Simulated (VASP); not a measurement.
# NbB2 (P6/mmm) in VASP: single point with PBE

Aim: the single point of NbB2 with PBE.

Everything below comes from runs of VASP 6.6.1. Logs are shortened: lines on timing, memory, paths and dates and some standing lists are left out, and cuts for length are marked.

## 1. The cell of the first run

Symmetry: P6/mmm, No. 191, hexagonal system. The conventional cell has a = 3.057 Å, b = 3.057 Å, c = 3.235 Å, α = 90.00°, β = 90.00°, γ = 120.00°. Nb (site symmetry 6/mmm) has 12 B at 2.39 Å and 8 Nb at 3.06 to 3.24 Å within 3.3 Å. Within 2.3 Å of B (site symmetry -6m2) lie 3 B at 1.77 Å.

## 2. Single point, PBE

INCAR reads:

```
PREC     = Accurate       # precision mode
ENCUT    = 500            # plane-wave cutoff, eV
EDIFF    = 1E-6           # SCF threshold, eV
ISMEAR   = -1             # smearing method
SIGMA    = 0.1            # smearing width, eV
LREAL    = F              # projectors in reciprocal space
LASPH    = T              # aspherical terms in the spheres
NELM     = 120            # most SCF steps
ALGO     = Normal         # electronic algorithm
ISIF     = 2              # what is computed and relaxed
LWAVE    = F              # write WAVECAR
LCHARG   = T              # write CHGCAR
GGA      = PE             # functional
LELF     = T              # ELF
LVHAR    = T            
NBANDS   = 16             # bands
GGA_COMPAT= F
```

KPOINTS reads:

```
Automatic mesh
0
Gamma
  9 9 5
```

POSCAR reads:

```
NbB2
1.0
    3.0573845813      0.0000000000      0.0000000000
   -1.5286922907      2.6477727165      0.0000000000
    0.0000000000      0.0000000000      3.2352859758
Nb B
1 2
Direct
    0.0000000000      0.0000000000      0.0000000000
    0.3333333333      0.6666666667      0.5000006010
    0.6666666667      0.3333333333      0.4999993990
```

Potentials or basis: VASP PAW PBE potentials, release 64 (Nb_sv, B).

The run is started by

```sh
cat potpaw_PBE.64/Nb_sv/POTCAR potpaw_PBE.64/B/POTCAR > POTCAR
mpirun -np 1 vasp_std > vasp.out
```

OUTCAR:

```text
PREC = Accurate
   ENCUT = 500
   EDIFF = 1E-6
   ISMEAR = -1
   LREAL = F
   LASPH = T
   NELM = 120
   ISIF = 2
   GGA = PE

 ion  position               nearest neighbor table
   1  0.000  0.000  0.000-   2 2.39   3 2.39   2 2.39   3 2.39   3 2.39   2 2.39   2 2.39   3 2.39
                             3 2.39   2 2.39   2 2.39   3 2.39
   2  0.333  0.667  0.500-   3 1.77   3 1.77   3 1.77   1 2.39   1 2.39   1 2.39   1 2.39   1 2.39
                             1 2.39
   3  0.667  0.333  0.500-   2 1.77   2 1.77   2 1.77   1 2.39   1 2.39   1 2.39   1 2.39   1 2.39
                             1 2.39

  LATTYP: Found a hexagonal cell.
 ALAT       =     3.0573845813
 C/A-ratio  =     1.0581874441

  Lattice vectors:

 A1 = (   3.0573845813,   0.0000000000,   0.0000000000)
 A2 = (  -1.5286922907,   2.6477727165,   0.0000000000)
 A3 = (   0.0000000000,   0.0000000000,   3.2352859758)

Analysis of symmetry for initial positions (statically):
=====================================================================
 Subroutine PRICEL returns:
 Original cell was already a primitive cell.

 Routine SETGRP: Setting up the symmetry group for a
 hexagonal supercell.

 Subroutine GETGRP returns: Found 24 space group operations
 (whereof 24 operations were pure point group operations)
 out of a pool of 24 trial point group operations.

The static configuration has the point symmetry D_6h.

Analysis of symmetry for dynamics (positions and initial velocities):
=====================================================================
 Subroutine PRICEL returns:
 Original cell was already a primitive cell.

 Routine SETGRP: Setting up the symmetry group for a
 hexagonal supercell.

 Subroutine GETGRP returns: Found 24 space group operations
 (whereof 24 operations were pure point group operations)
 out of a pool of 24 trial point group operations.

The dynamic configuration has the point symmetry D_6h.

 Subroutine INISYM returns: Found 24 space group operations
 (whereof 24 operations are pure point group operations),
 and found     1 'primitive' translations

----------------------------------------------------------------------------------------

                                     Primitive cell

  volume of cell :      26.1905

  direct lattice vectors                    reciprocal lattice vectors
     3.057384581  0.000000000  0.000000000     0.327076942  0.188837961  0.000000000
    -1.528692291  2.647772717  0.000000000     0.000000000  0.377675921  0.000000000
     0.000000000  0.000000000  3.235285976     0.000000000  0.000000000  0.309091687

  length of vectors
     3.057384581  3.057384581  3.235285976     0.377675921  0.377675921  0.309091687

  position of ions in fractional coordinates (direct lattice)
     0.000000000  0.000000000  0.000000000
     0.333333333  0.666666667  0.500000601
     0.666666667  0.333333333  0.499999399

  ion indices of the primitive-cell ions
   primitive index   ion index
                 1           1
                 2           2
                 3           3

----------------------------------------------------------------------------------------

 KPOINTS: Automatic mesh

Automatic generation of k-mesh.
 Grid dimensions read from file:
 generate k-points for:    9    9    5

 Generating k-lattice:

  Cartesian coordinates                     Fractional coordinates (reciprocal lattice)
     0.036341882  0.020981996  0.000000000     0.111111111  0.000000000  0.000000000
     0.000000000  0.041963991  0.000000000     0.000000000  0.111111111  0.000000000
     0.000000000  0.000000000  0.061818337     0.000000000  0.000000000  0.200000000

  Length of vectors
     0.041963991  0.041963991  0.061818337

  Shift w.r.t. Gamma in fractional coordinates (k-lattice)
     0.000000000  0.000000000  0.000000000

 Subroutine IBZKPT returns following result:
 ===========================================

 Found     36 irreducible k-points:

 Following reciprocal coordinates:
            Coordinates               Weight
  0.000000  0.000000  0.000000      1.000000
  0.111111 -0.000000  0.000000      6.000000
  0.222222 -0.000000  0.000000      6.000000
  0.333333 -0.000000  0.000000      6.000000
  0.444444 -0.000000  0.000000      6.000000
  0.111111  0.111111  0.000000      6.000000
[... 16 lines left out ...]
  0.333333  0.222222  0.200000     24.000000
  0.333333  0.333333  0.200000      4.000000
 [... further k-points ...]
   k-points           NKPTS =     36   k-points in BZ     NKDIM =     36   number of bands    NBANDS=     16
   number of dos      NEDOS =    301   number of ions     NIONS =      3
   total plane-waves  NPLWV =  13824
   dimension x,y,z NGX =    24 NGY =   24 NGZ =   24
   dimension x,y,z NGXF=    48 NGYF=   48 NGZF=   48
   ions per type =               1   2
   NGX,Y,Z   is equivalent  to a cutoff of  13.05, 13.05, 12.33 a.u.
   NGXF,Y,Z  is equivalent  to a cutoff of  26.10, 26.10, 24.66 a.u.
 SYSTEM =  unknown system
   PREC   = accura    normal or accurate (medium, high low for compatibility)
   ISTART =      0    job   : 0-new  1-cont  2-samecut
   ICHARG =      2    charge: 1-file 2-atom 10-const
   ISPIN  =      1    spin polarized calculation?
   LNONCOLLINEAR =      F non collinear calculations
   LSORBIT =      F    spin-orbit coupling
   LASPH  =      T    aspherical Exc in radial PAW
   ENCUT  =  500.0 eV  36.75 Ry    6.06 a.u.   5.57  5.57  5.90*2*pi/ulx,y,z
   NELM   =    120;   NELMIN=  2; NELMDL= -5     # of ELM steps
   EDIFF  = 0.1E-05   stopping-criterion for ELM
   LREAL  =      F    real-space projection
   EDIFFG = 0.1E-04   stopping-criterion for IOM
   NSW    =      0    number of steps for IOM
   IBRION =     -1    ionic relax: 0-MD 1-quasi-New 2-CG
   NFREE  =      0    steps in history (QN), initial steepest desc. (CG)
   ISIF   =      2    stress and relaxation
   ISYM   =      2    0-nonsym 1-usesym 2-fastsym
   POTIM  = 0.5000    time-step for ionic-motion
   TEBEG  =    0.0;   TEEND  =   0.0 temperature during run
   PSTRESS=    0.0 pullay stress
   NELECT =      19.0000    total number of electrons
   NUPDOWN=      -1.0000    fix difference up-down
   EMIN   =  10.00;   EMAX   =-10.00  energy-range for DOS
   EFERMI =   0.00;   METHOD = LEGACY
   ISMEAR =    -1;   SIGMA  =   0.10  broadening in eV -4-tet -1-fermi 0-gaus
   EFERMI_NEDOS =   21; number of points for ismear=-14 and -15
   IALGO  =     38    algorithm
   IMIX   =      4    mixing-type and parameters
     AMIX     =   0.40;   BMIX     =  1.00
     AMIX_MAG =   1.60;   BMIX_MAG =  1.00
  volume/ion in A,a.u.               =       8.73        58.91
  Fermi-wavevector in a.u.,A,eV,Ry     =   1.470996  2.779780 29.440692  2.163830
  Thomas-Fermi vector in A             =   2.586185
   LORBIT       =      0    0 simple, 1 ext, 2 COOP (PROOUT), +10 PAW based schemes
   GGA     = PE    functional components
   LHFCALC =     F    Hartree Fock is set to
   AEXX    =    0.0000 exact exchange contribution
   IVDW    =     0    specifies the selected vdW correction
   LEPSILON=     F    determine dielectric tensor
   LRPA    =     F    only Hartree local field effects (RPA)
 non-spin polarized calculation
  energy-cutoff  :      500.00
  volume of cell :       26.19
 maximum number of plane-waves:       678
 NGX is ok and might be reduce to    24
   NGX = 11   NGY = 11   NGZ = 11

 number of electron      19.0000001 magnetization

 Free energy of the ion-electron system (eV)
  ---------------------------------------------------
  ext. energy  EPLUGINS =         0.00000000
  ---------------------------------------------------
  free energy    TOTEN  =       -25.73622786 eV

  energy without entropy =      -25.70213448  energy(sigma->0) =      -25.71918117

 E-fermi :  13.3724     XC(G=0): -13.3554

 val. band max:       13.3520791583   @ k =   0.3333   0.3333   0.0000
 cond. band min:      13.4526894912   @ k =   0.1111  -0.0000   0.2000
 fundamental gap:      0.1006103328
 Fermi energy:        13.3723884006

 k-point     1 :       0.0000    0.0000    0.0000
  band No.  band energies     occupation
      1     -42.3750      2.00000
      2     -18.5718      2.00000
      3     -18.0774      2.00000
      4     -18.0774      2.00000
      5      -1.3333      2.00000
      6       8.6939      2.00000
[... 8 lines left out ...]
     15      17.6523      0.00000
     16      17.7401      0.00000

 k-point     2 :       0.1111   -0.0000    0.0000
  band No.  band energies     occupation
      1     -42.3626      2.00000
      2     -18.5542      2.00000
      3     -18.1851      2.00000
      4     -18.1014      2.00000
      5      -1.0694      2.00000
      6       8.0815      2.00000
[... 8 lines left out ...]
     15      18.7962      0.00000
     16      19.3093      0.00000

 k-point     3 :       0.2222   -0.0000    0.0000
  band No.  band energies     occupation
      1     -42.3309      2.00000
      2     -18.5092      2.00000
      3     -18.4501      2.00000
      4     -18.1616      2.00000
      5      -0.3305      2.00000
      6       6.7440      2.00000
[... 8 lines left out ...]
     15      19.6792      0.00000
     16      21.0544      0.00000

 k-point     4 :       0.3333   -0.0000    0.0000
  band No.  band energies     occupation
      1     -42.2946      2.00000
      2     -18.7392      2.00000
      3     -18.4576      2.00000
      4     -18.2291      2.00000
      5       0.7600      2.00000
      6       5.2365      2.00000
[... 8 lines left out ...]
     15      20.8302      0.00000
     16      22.9314      0.00000
[... 324 lines left out ...]
 k-point    22 :       0.2222    0.2222    0.2000
  band No.  band energies     occupation
      1     -42.2681      2.00000
      2     -18.7282      2.00000
      3     -18.5797      2.00000
      4     -18.3591      2.00000
      5       1.6126      2.00000
      6       5.1280      2.00000
[... 8 lines left out ...]
     15      22.4517      0.00000
     16      23.3688      0.00000

 k-point    23 :       0.3333    0.2222    0.2000
  band No.  band energies     occupation
      1     -42.2499      2.00000
      2     -18.7897      2.00000
      3     -18.5507      2.00000
      4     -18.4719      2.00000
      5       2.6500      2.00000
      6       3.9989      2.00000
[... 8 lines left out ...]
     15      23.1546      0.00000
     16      23.5342      0.00000

 k-point    24 :       0.3333    0.3333    0.2000
  band No.  band energies     occupation
      1     -42.2436      2.00000
      2     -18.6629      2.00000
      3     -18.6629      2.00000
      4     -18.5403      2.00000
      5       3.5348      2.00000
      6       3.5348      2.00000
[... 8 lines left out ...]
     15      22.6764      0.00000
     16      24.1465      0.00000

 [... further k-points ...]

------------------------ aborting loop because EDIFF is reached ----------------------------------------

  FORCE on cell =-STRESS in cart. coord.  units (eV):
  Direction    XX          YY          ZZ          XY          YZ          ZX
  --------------------------------------------------------------------------------------
  -------------------------------------------------------------------------------------
  Total        3.2225864      3.2225864      3.1836594     -0.0000000      0.0000000     -0.0000000
  in kB      197.1386136    197.1386136    194.7572950     -0.0000000      0.0000000     -0.0000000
  external PRESSURE =     196.3448407 kB  Pullay stress =       0.0000000 kB

 VOLUME and BASIS-vectors are now :
 -----------------------------------------------------------------------------
  energy-cutoff  :      500.00
  volume of cell :       26.19
      direct lattice vectors                 reciprocal lattice vectors
     3.057384581  0.000000000  0.000000000     0.327076942  0.188837961  0.000000000
    -1.528692291  2.647772717  0.000000000     0.000000000  0.377675921  0.000000000
     0.000000000  0.000000000  3.235285976     0.000000000  0.000000000  0.309091687

 POSITION                                       TOTAL-FORCE (eV/Angst)
 -----------------------------------------------------------------------------------
      0.00000      0.00000      0.00000         0.000000      0.000000      0.000000
     -0.00000      1.76518      1.61764        -0.000000      0.000000      0.000000
      1.52869      0.88259      1.61764         0.000000      0.000000      0.000000
 -----------------------------------------------------------------------------------
    total drift:                               -0.000000      0.000000      0.000000

  FREE ENERGIE OF THE ION-ELECTRON SYSTEM (eV)
  ---------------------------------------------------
  free  energy   TOTEN  =       -25.7362278616 eV

  energy  without entropy=      -25.7021344766  energy(sigma->0) =      -25.71918117
```

Wall time 11 s (1 thread of Intel Xeon (Emerald Rapids), shared host); peak memory 0.14 GiB.

Results:

```yaml
Free_energy: -25.7362 eV
Pressure: 19.6 GPa
Band_gap_on_the_k_mesh: zero (an odd number of electrons rules out a gap without spin polarisation)
```

Levels at points of the mesh, in eV from the Fermi level:
```
           k point  band 6  band 7  band 8  band 9  band 10  band 11  band 12  band 13
(0.00, 0.00, 0.00)   -4.68   -4.68   -4.57   -3.19     1.33     1.33     3.37     3.37
```

Caveat: the k points lie up to 0.39 Å⁻¹ apart, too coarse for converged energies and pressures of a metal; an odd number of electrons without spin polarisation forces a metal; a magnetic or distorted state may lie lower.

The gap in the log of VASP goes by the Fermi energy; the results here count the filled bands.